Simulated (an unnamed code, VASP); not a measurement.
# TaV2 (TaV2 in the C11b ordering) in two plane-wave programs

Wanted: the spread between two codes on one cell, functional and k mesh. The cell is generated by rule, not measured, and may not be a known phase. The cell is taken from a series of runs on this material, whose earlier steps may have relaxed, scaled, displaced or heated it; both programs get it as it stands.

Method: plane waves, with VASP 6.6.1 beside it; PBEsol, in the unnamed code.

The structure was built from a prototype and need not be the compound's stable phase.

### 1. The starting structure

The structure is tetragonal, space group I4/mmm (No. 139). The conventional cell has a = 3.123 Å, b = 3.123 Å, c = 9.368 Å, α = 90.00°, β = 90.00°, γ = 90.00°. Nearest to Ta lie 8 V at 2.70 Å. V has 4 V at 2.70 Å and 4 Ta at 2.70 Å nearest. Farther neighbours are not listed.

### 2. The unnamed code: relaxation of cell and atoms, PBEsol

The unnamed code runs on its default PAW (the set named soft_2) files.

The relaxed volume is the usual yardstick between codes: in a stiff, nearly cubic crystal its relative difference is about their pressure difference at one cell divided by the bulk modulus.

The input, input.yaml:

```yaml
crystal:
  lattice:
    - [3.12271, 0.0, 0.0]
    - [0.0, 3.12271, 0.0]
    - [1.56136, 1.56136, 4.68407]
  atoms:
    - { symbol: Ta, position: [0.0, 0.0, 0.0] }
    - { symbol: V, position: [0.66666667, 0.66666667, 0.66666667] }
    - { symbol: V, position: [0.33333333, 0.33333333, 0.33333333] }
kpoints:
  mp_grid: { grid: [6, 6, 6] }
hamiltonian:
  xc: pbesol
scf:
  occupations: { method: gaussian, width: 0.1 }
output:
  forces: true
  stress: true
  eigenvalues: true
relax:
  adjacent_minimum: "off"
  f_tol: 0.05
  max_steps: 80
  cell: { stress_tol: 0.5 }
```

Launch:

```bash
dft run input.yaml --threads 4 --pin off --max-ram 8192MiB --backend cpu --events-out ev --progress --plain --runs-dir out
```

Numbers of over 12 decimals in the logs are rounded to 6 here.

What it wrote:

```text
The last accepted step is kept in <dir> (removed where the run ends without a failure and the disk answers)
Engine: dft, x86_64-unknown-linux-gnu
Pseudopotentials: kind: paw
Pseudopotential: Ta, paw, valence charge 13, recommended cutoff 420 eV (normal), Ta.paw
Pseudopotential: V, paw, valence charge 13, recommended cutoff 420 eV (normal), V.paw
Functional definition: PBEsol
  exchange = pbesol_x
  correlation = pbesol_c
Crystal: 3 atoms, lattice volume = 45.676 Å³
Basis set: ecut = 420 eV, 915 PW (Γ), exchange–correlation on 48×48×72 points (8 copies of the dense FFT grid, shifted against one another)
Bands: 24, of which v1, the nominal top of the filled ones, is band 20 counted from 1 (19 counted from 0)
Symmetry: 16 space group operations
Space group: I4/mmm (ITA 139), of the structure as read, at distance tolerance 3.6e-5 Å
k-points: 30 of 216
Non-local potential: Ta, projectors of the file, l = 0: 3, l = 1: 2, l = 2: 2, l = 3: 1
Non-local potential: V, projectors of the file, l = 0: 3, l = 1: 2, l = 2: 3, l = 3: 1
PAW form: soft (Blöchl's): semilocal exchange-correlation on the pseudo side does not see the compensation charge
PAW frozen core: Ta, regenerated for the run's functional, and the local potential with it (the file was generated under x = pbe(κ = 0.804, μ = 0.219515), c = pbe(β = 0.066725))
PAW frozen core: V, regenerated for the run's functional, and the local potential with it (the file was generated under x = pbe(κ = 0.804, μ = 0.219515), c = pbe(β = 0.066725))
PAW one-centre angular grid: Ta, 590 points (default); XC on 64 Gauss nodes
PAW one-centre angular grid: V, 590 points (default); XC on 64 Gauss nodes
Initial density: superposition of atomic densities (neutral atoms: chi_scale 0, normalization atom), corrected by the library's trained network
Initial wavefunctions: pseudopotential atomic-orbital guess
Functional: x = pbesol(κ = 0.804, μ = 0.123457), c = pbesol(β = 0.046)
SCF iter   1: F=—  HF=-15576.863390 eV  |F-HF|=—  |Δ(HF+E_count)|=         —  Δρ=4.88e-3  dr2=1.88e-2  ethr=1.77e-3  ⟨swp⟩=4.2  Hψ=2566  notcnv=0
preconditioner: auto → Kerker (q_TF=auto, 2.657 Å⁻¹)  [metal: Δε(μ)=0.011 eV  Ē_g=3.306 eV  σ=0.100 eV  W_gap=0.06  n_scr=10 (ndim 8)  ℏωp=21.3 eV  f_vac=0.000  D(μ)=7.46/eV (n_scr^D=120)]
SCF iter   2: F=—  HF=-15576.861987 eV  |F-HF|=—  |Δ(HF+E_count)|=   1.40e-3  Δρ=2.44e-3  dr2=4.58e-3  ethr=4.83e-5  ⟨swp⟩=1.8  Hψ=1072  notcnv=0
SCF iter   3: F=—  HF=-15576.861188 eV  |F-HF|=—  |Δ(HF+E_count)|=   7.99e-4  Δρ=3.24e-4  dr2=5.58e-5  ethr=1.17e-5  ⟨swp⟩=2.0  Hψ=914  notcnv=0
SCF iter   4: F=—  HF=-15576.861170 eV  |F-HF|=—  |Δ(HF+E_count)|=   1.76e-5  Δρ=7.19e-5  dr2=2.30e-6  ethr=1.43e-7  ⟨swp⟩=2.1  Hψ=951  notcnv=0
SCF iter   5: F=—  HF=-15576.861170 eV  |F-HF|=—  |Δ(HF+E_count)|=   4.88e-7  Δρ=3.58e-5  dr2=5.97e-7  ethr=5.91e-9  ⟨swp⟩=2.4  Hψ=1118  notcnv=0
SCF iter   6: F=-15576.861170 eV  HF=-15576.861170 eV  |F-HF|=7.24e-8  |Δ(HF+E_count)|=   9.03e-8  Δρ=1.11e-5  dr2=8.39e-8  ethr=2.56e-10  ⟨swp⟩=3.3  Hψ=2492  notcnv=0
SCF 1 converged in 6 iterations: F = -15576.861170 eV  dr2 = 8.39e-8
  greatest PAW one-centre occupation: 1.000 electrons in one spin orbital (limit 2), on the Ta atom at site 0 (counted from 0), in its partial waves of l = 0
relax step   1: F+E_penalty+E_count = -15576.86116963 eV  Δ(F+E_penalty+E_count) = +0.000e0 eV  max|allowed force component| = 6.840e-1 eV/Å  Δτ_max = 0.0000 Å  P = -7.189 GPa  Ω = 45.676 Å³  (6 SCF iters, dr2 threshold 1.00e-7 eV, accepted)
[...]
relax step   5: F+E_penalty+E_count = -15577.01244080 eV  Δ(F+E_penalty+E_count) = -3.195e-3 eV  max|allowed force component| = 2.393e-2 eV/Å  Δτ_max = 0.0056 Å  P = -0.155 GPa  Ω = 43.723 Å³  energy of the carried Pulay correction = +7.319e-4 eV  (6 SCF iters, dr2 threshold 3.00e-7 eV, accepted)
[...]
relax step   6: F+E_penalty+E_count = -15577.01289647 eV  Δ(F+E_penalty+E_count) = -4.557e-4 eV  max|allowed force component| = 3.961e-4 eV/Å  Δτ_max = 0.0008 Å  P = -0.012 GPa  Ω = 43.692 Å³  energy of the carried Pulay correction = +7.437e-4 eV  (6 SCF iters, dr2 threshold 3.00e-7 eV, accepted)
[...]
relax step   7: F+E_penalty+E_count = -15577.01225775 eV  Δ(F+E_penalty+E_count) = +6.387e-4 eV  max|allowed force component| = 3.159e-4 eV/Å  Δτ_max = 0.0000 Å  P = -0.018 GPa  Ω = 43.692 Å³  stress off target by 5.67e-2 GPa  SCF on the basis re-selected at this cell (its energy is not comparable with the rows above)  (6 SCF iters)
basis re-selected at this cell: Δ(F+E_penalty+E_count) = +6.387e-4 eV, ΔP = -0.006 GPa vs the last step (what re-selecting the basis moved, of the pressure what is left beyond the Pulay correction that the steps carried, after the strain that the cell walked since its last selection, with what the two solves' SCF thresholds leave and, on support functions, any second-order correction that the steps lacked; it is no m [...]
SCF converged after 6 iterations
Free energy (F): -15577.012258 eV
Harris-Foulkes:  -15577.012258 eV  (|F-HF|=5.46e-12)
Internal energy: -15576.992467 eV  (E = F + TS)
E sigma→0 (E₀):  -15577.002362 eV
Entropy (-TS):   -0.019791 eV (-6.597 meV/atom)
Fermi energy:    17.858047 eV
--- Per-component energies (eV) ---
  E_band       = -365.614455
  E_kinetic    = 1041.400914
  E_local      = -2353.393401  (includes V_loc(G=0)·N_el)
  E_nonlocal   = -69.674795
  E_hartree    = 1030.752399
  E_xc         = -476.781931
  E_vxc        = -534.649460  (∫ρ·V_xc dr)
  E_paw        = -10445.943388  (= ΣΔE_a)
  E_vpaw       = -510.803147  (= ΣTr[D̂ρ^β])
  E_aug_tail   = 0.000641  (compensation charges beyond the density's cutoff)
  E_ewald      = -4303.865911
  E_core_change = 0.513005  (= ΣΔE_core)
  E_smearing   = -0.019791  (= −TS)
  E_closure    = -0.000000  (closes the sum)
  Σ components = -15577.012258   (vs F -15577.012258, Δ=0.00e0)
--- Forces (eV/Å), atoms counted from 1 ---
  atom   1  Ta     0.00000000    -0.00000000     0.00000000
  atom   2  V     -0.00000000    -0.00000000    -0.00031586
  atom   3  V      0.00000000     0.00000000     0.00031586
  max |Σ_I F_I| component: 1.73e-18 eV/Å
--- Stress (GPa, compression-positive) ---
       -0.055352       0.000000       0.000000
        0.000000      -0.055352       0.000000
        0.000000       0.000000       0.056674
  P = ⅓ Tr σ = -0.0180 GPa (-0.180 kbar)
--- Band table (eV; the first three rows and the last of 30) ---
  k-point 0: bands = [... 16 lower, 15.8031, 18.3200, 18.3200, 18.3216, 19.5713, 19.5713, 20.5259, 20.6408]
  k-point 1: bands = [... 16 lower, 16.4836, 18.3069, 18.3069, 18.3870, 19.1244, 19.1244, 20.2829, 20.5912]
  k-point 2: bands = [... 16 lower, 17.4711, 18.2913, 18.2913, 18.5432, 18.6425, 18.6425, 19.6284, 20.3237]
  k-point 29: bands = [... 16 lower, 16.6251, 17.0001, 17.1357, 18.3204, 19.2111, 20.2279, 20.5606, 20.5858]
--- Relaxed structure (6 steps of the walk, 6 accepted, 1 SCFs on fresh bases) ---
  F+E_penalty+E_count = -15577.01225775 eV   max|allowed force component| = 3.159e-4 eV/Å   (the final SCF, on the basis selected at the relaxed cell)
  cell:  # Å, volume = 43.6922 Å³
    - [3.050600, -4.344897048429469e-13, -1.6281780521716658e-6]
    - [-4.344897048422279e-13, 3.050600, -1.6281780521703188e-6]
    - [1.525302, 1.525302, 4.694969]
  atoms:
    - { symbol: Ta, position: [0, 0, 0] }
    - { symbol: V, position: [0.678565, 0.678565, 0.642870] }
    - { symbol: V, position: [0.321435, 0.321435, 0.357130] }
```

The job ended after 3.8 s (4 threads of Intel Xeon Platinum 8375C at 2.90GHz (Ice Lake), shared host; peak memory 0.45 GiB).

### 3. VASP: relaxation of cell and atoms, PBEsol

The same cell, functional, mesh and smearing now go to VASP, with its own data sets.

Lines of VASP's logs that name or quote its potential files are left out.

The input, INCAR:

```
  PREC = Accurate
  ENCUT = 600
  EDIFF = 1E-7
  ISMEAR = 0
  SIGMA = 0.1
  LREAL = F
  LASPH = T
  NELM = 60
  ALGO = Fast
  ISIF = 3
  LWAVE = F
  LCHARG = F
  GGA = PS
  IBRION = 2
  NSW = 100
  EDIFFG = -0.05
```

The input, POSCAR:

```
TaV2
1.0
    3.1227100000      0.0000000000      0.0000000000
    0.0000000000      3.1227100000      0.0000000000
    1.5613600000      1.5613600000      4.6840700000
Ta V
1 2
Direct
    0.0000000000      0.0000000000      0.0000000000
    0.6666666700      0.6666666700      0.6666666700
    0.3333333300      0.3333333300      0.3333333300
```

The input, KPOINTS:

```
Automatic mesh
0
Gamma
  6 6 6
```

PAW data sets: Ta_pv and V_sv (PBE family, release 64).

Launch:

```bash
mpirun -np 1 vasp_std > vasp.out
```

What it wrote:

```text
[banner, memory and clock lines left out]
POSCAR found type information on POSCAR TaV
 POSCAR found :  2 types and       3 ions
|                                                                             |
|                                                                             |
|     You enforced a specific xc type in the INCAR file but a different       |
|     [... a line on the potential file left out ...]
|     I HOPE YOU KNOW WHAT YOU ARE DOING!                                     |
|                                                                             |

 LDA part: xc-table for (Slater+PW92), standard interpolation
 POSCAR, INCAR and KPOINTS ok, starting setup
 FFT: planning ... GRIDC
 FFT: planning ... GRID_SOFT
 FFT: planning ... GRID
 WAVECAR not read
 entering main loop
N       E                     dE             d eps       ncg     rms          rms(c)
DAV:   1     0.522807234458E+03    0.52281E+03   -0.23729E+04  1328   0.204E+03
DAV:   2    -0.921058908889E+01   -0.53202E+03   -0.52816E+03  1320   0.637E+02
DAV:   3    -0.355409422658E+02   -0.26330E+02   -0.25358E+02  1874   0.138E+02
DAV:   4    -0.360514978323E+02   -0.51056E+00   -0.50858E+00  1690   0.182E+01
DAV:   5    -0.360635939075E+02   -0.12096E-01   -0.12092E-01  1760   0.243E+00    0.301E+01
RMM:   6    -0.343016256392E+02    0.17620E+01   -0.50028E+01  1416   0.509E+01    0.114E+01
RMM:   7    -0.316368911275E+02    0.26647E+01   -0.84096E+00  1321   0.256E+01    0.741E+00
RMM:   8    -0.317572567600E+02   -0.12037E+00   -0.38490E+00  1458   0.910E+00    0.201E+00
RMM:   9    -0.316005348671E+02    0.15672E+00   -0.76373E-01  1398   0.482E+00    0.121E+00
RMM:  10    -0.316066034345E+02   -0.60686E-02   -0.15048E-01  1620   0.181E+00    0.336E-01
RMM:  11    -0.316070853656E+02   -0.48193E-03   -0.32477E-02  1382   0.126E+00    0.372E-01
RMM:  12    -0.316068793209E+02    0.20604E-03   -0.10183E-02  1449   0.581E-01    0.370E-02
RMM:  13    -0.316071520681E+02   -0.27275E-03   -0.28238E-03  1680   0.216E-01    0.360E-02
RMM:  14    -0.316071913753E+02   -0.39307E-04   -0.58283E-04  1553   0.106E-01    0.203E-02
RMM:  15    -0.316071920581E+02   -0.68276E-06   -0.11231E-04  1448   0.592E-02    0.671E-03
RMM:  16    -0.316071955633E+02   -0.35052E-05   -0.45707E-05  1598   0.266E-02    0.294E-03
RMM:  17    -0.316071960149E+02   -0.45162E-06   -0.75695E-06  1360   0.127E-02    0.185E-03
RMM:  18    -0.316071962879E+02   -0.27295E-06   -0.28596E-06  1135   0.717E-03    0.923E-04
RMM:  19    -0.316071964243E+02   -0.13643E-06   -0.10179E-06  1016   0.381E-03    0.110E-03
RMM:  20    -0.316071964057E+02    0.18643E-07   -0.29140E-07   842   0.202E-03
   1 F= -.31607196E+02 E0= -.31588144E+02  d E =-.316072E+02
[... from here on, the cycles between the ionic steps are left out ...]
   2 F= -.31609633E+02 E0= -.31594429E+02  d E =-.243695E-02
   3 F= -.31670391E+02 E0= -.31652089E+02  d E =-.631944E-01
   4 F= -.31722580E+02 E0= -.31708910E+02  d E =-.521889E-01
   5 F= -.31740621E+02 E0= -.31729024E+02  d E =-.702306E-01
   6 F= -.31747059E+02 E0= -.31735542E+02  d E =-.643767E-02
   7 F= -.31748881E+02 E0= -.31737197E+02  d E =-.825914E-02
   8 F= -.31756326E+02 E0= -.31745732E+02  d E =-.744501E-02
   9 F= -.31756446E+02 E0= -.31746072E+02  d E =-.756579E-02
  10 F= -.31756447E+02 E0= -.31746038E+02  d E =-.756615E-02
       N       E                     dE             d eps       ncg     rms          rms(c)
DAV:   1    -0.317557983664E+02    0.64830E-03   -0.17897E-01  1714   0.766E+00    0.118E-01
RMM:   2    -0.317566133977E+02   -0.81503E-03   -0.10035E-02  1324   0.108E+00    0.875E-02
RMM:   3    -0.317566400392E+02   -0.26642E-04   -0.13698E-03  1342   0.367E-01    0.439E-02
RMM:   4    -0.317566604332E+02   -0.20394E-04   -0.28333E-04  1479   0.181E-01    0.198E-02
RMM:   5    -0.317566662695E+02   -0.58363E-05   -0.72573E-05  1555   0.730E-02    0.157E-02
RMM:   6    -0.317566690338E+02   -0.27643E-05   -0.25777E-05  1335   0.548E-02    0.196E-02
RMM:   7    -0.317566671811E+02    0.18526E-05   -0.10632E-05  1345   0.339E-02    0.195E-03
RMM:   8    -0.317566675394E+02   -0.35829E-06   -0.41792E-06  1364   0.124E-02    0.130E-03
RMM:   9    -0.317566675534E+02   -0.13934E-07   -0.39547E-07   925   0.439E-03
  11 F= -.31756668E+02 E0= -.31746595E+02  d E =-.220847E-03
[... lines that VASP prints between these steps are left out, but for these:]
 ZBRENT: interpolating
 reached required accuracy - stopping structural energy minimisation
```

Hardware: 1 MPI rank of an x86-64 processor (model not recorded), shared host.

[end of part 1 of 2]

[Lines on the potential files, build, host, timing and source positions are cut from VASP's logs without a mark.]

[Logs are printed without paths, hosts, clocks, repeated set-up lines and the standing remarks that a program may print on its own settings, such as how far it seeks lower states.]

[Hosts, paths, dates, database ids (printed as entryN), source tags and the programs' standing remarks are cut or masked in the printed files.]

[VASP runs that did not converge can be left out without a line of their own.]
